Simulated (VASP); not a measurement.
A convergence study with VASP on LiBr (rock salt): a few settings are varied, all else stays as given below, so the limit is that of these other settings.

```
CELL_PARAMETERS angstrom
      0.00000     2.75000     2.75000
      2.75000     0.00000     2.75000
      2.75000     2.75000     0.00000
ATOMIC_POSITIONS crystal
  Li 0.00000 0.00000 0.00000
  Br 0.50000 0.50000 0.50000
```

The numbers are results of PBE GGA, VASP's PBE PAW potentials (set 64) (plane waves; VASP), not measurements. The last row used: 700 eV cut-off, 15×15×15 Γ-centred mesh, second-order Methfessel-Paxton smearing of 0.40 eV, potentials Li_sv Br.

Gaps are read on the run's mesh, which can miss a band edge.

```csv
setting,E (eV/atom),pressure (GPa),gap on the mesh (eV),irreducible k-points
"ISMEAR = -1, SIGMA = 0.01, 4×4×4 mesh",-3.3158,0.23,4.943,8
"ISMEAR = -1, SIGMA = 0.2, 4×4×4 mesh",-3.3158,0.23,4.943,8
"ISMEAR = 0, SIGMA = 0.01, 4×4×4 mesh",-3.3158,0.23,4.943,8
"ISMEAR = 0, SIGMA = 0.2, 4×4×4 mesh",-3.3158,0.23,4.943,8
"ISMEAR = 1, SIGMA = 0.01, 4×4×4 mesh",-3.3158,0.23,4.943,8
"ISMEAR = 1, SIGMA = 0.2, 4×4×4 mesh",…,…,4.943,8
"ISMEAR = 2, SIGMA = 0.01, 4×4×4 mesh",-3.3158,0.23,4.943,8
"ISMEAR = 2, SIGMA = 0.2, 4×4×4 mesh",-3.3159,0.20,4.943,8
"ISMEAR = -1, SIGMA = 0.05, 9×9×9 mesh",-3.3211,0.08,4.945,35
"ISMEAR = -1, SIGMA = 0.2, 9×9×9 mesh",-3.3211,0.08,4.945,35
"ISMEAR = 0, SIGMA = 0.05, 9×9×9 mesh",-3.3211,0.08,4.945,35
"ISMEAR = 0, SIGMA = 0.2, 9×9×9 mesh",-3.3211,0.08,4.945,35
"ISMEAR = 1, SIGMA = 0.05, 9×9×9 mesh",-3.3211,0.08,4.945,35
"ISMEAR = 1, SIGMA = 0.2, 9×9×9 mesh",-3.3210,0.06,4.945,35
"ISMEAR = 2, SIGMA = 0.05, 9×9×9 mesh",-3.3211,0.08,4.945,35
"ISMEAR = 2, SIGMA = 0.2, 9×9×9 mesh",-3.3209,0.08,4.945,35
"ISMEAR = -1, SIGMA = 0.05, 15×15×15 mesh",-3.3211,0.08,4.941,120
"ISMEAR = -1, SIGMA = 0.4, 15×15×15 mesh",-3.3204,0.09,4.941,120
"ISMEAR = 0, SIGMA = 0.05, 15×15×15 mesh",-3.3211,0.08,4.941,120
"ISMEAR = 0, SIGMA = 0.4, 15×15×15 mesh",-3.3211,0.08,4.941,120
"ISMEAR = 1, SIGMA = 0.05, 15×15×15 mesh",-3.3211,0.08,4.941,120
"ISMEAR = 1, SIGMA = 0.4, 15×15×15 mesh",-3.3199,-0.01,4.942,120
"ISMEAR = 2, SIGMA = 0.05, 15×15×15 mesh",-3.3211,0.08,4.941,120
"ISMEAR = 2, SIGMA = 0.4, 15×15×15 mesh",…,…,4.941,120
```

Task: What belongs in the gaps?

Result: 
- ISMEAR = 1, SIGMA = 0.2, 4×4×4 mesh, E (eV/atom): -3.3156
- ISMEAR = 1, SIGMA = 0.2, 4×4×4 mesh, pressure (GPa): 0.19
- ISMEAR = 2, SIGMA = 0.4, 15×15×15 mesh, E (eV/atom): -3.3203
- ISMEAR = 2, SIGMA = 0.4, 15×15×15 mesh, pressure (GPa): 0.03

The compound is LiBr in the rock salt structure. The cell was not relaxed at this level.
